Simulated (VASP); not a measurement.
OSZICAR of a VASP run on K2S (antifluorite):

### OSZICAR
```
       N       E                     dE             d eps       ncg     rms          rms(c)
DAV:   1     0.157697851659E+03    0.15770E+03   -0.11391E+04   320   0.130E+03
DAV:   2     0.271396382960E+01   -0.15498E+03   -0.15289E+03   352   0.341E+02
DAV:   3    -0.108141644527E+02   -0.13528E+02   -0.13510E+02   584   0.787E+01
DAV:   4    -0.111567574701E+02   -0.34259E+00   -0.34252E+00   448   0.114E+01
DAV:   5    -0.111687032303E+02   -0.11946E-01   -0.11946E-01   544   0.145E+00    0.567E+00
DAV:   6    -0.991552238461E+01    0.12532E+01   -0.37883E+00   352   0.893E+00    0.518E+00
DAV:   7    -0.983466513936E+01    0.80857E-01   -0.99028E-01   400   0.397E+00    0.386E+00
DAV:   8    -0.985055883829E+01   -0.15894E-01   -0.26746E-01   368   0.249E+00    0.860E-01
DAV:   9    -0.983783528766E+01    0.12724E-01   -0.87065E-02   384   0.106E+00    0.429E-01
DAV:  10    -0.984114597105E+01   -0.33107E-02   -0.66018E-03   384   0.419E-01    0.119E-01
DAV:  11    -0.984122253024E+01   -0.76559E-04   -0.99649E-04   488   0.122E-01    0.914E-02
DAV:  12    -0.984141493899E+01   -0.19241E-03   -0.49093E-04   368   0.930E-02    0.376E-02
DAV:  13    -0.984141617376E+01   -0.12348E-05   -0.15178E-05   496   0.172E-02    0.639E-03
DAV:  14    -0.984141536696E+01    0.80680E-06   -0.71445E-06   424   0.103E-02    0.626E-03
DAV:  15    -0.984141526047E+01    0.10649E-06   -0.28782E-07   376   0.356E-03    0.422E-03
DAV:  16    -0.984141528781E+01   -0.27341E-07   -0.95672E-08   288   0.180E-03
   1 F= -.98414153E+01 E0= -.98414153E+01  d E =-.564060E-21
```

**Question.** Which electronic solver shows in the log?

**Answer.** It is blocked Davidson (ALGO = Normal, or the opening steps of other solvers). The INCAR had ALGO = Normal.

**Question.** Can the final energy be trusted as converged?

**Answer.** Self-consistency was reached. It stopped with EDIFF = 1E-7, NELM = 100 (PBEsol GGA, plane waves, VASP's PBE PAW potentials (set 64)).

The compound is K2S in the antifluorite structure. This cell is one point of a volume scan, at 0.94 of the reference volume.
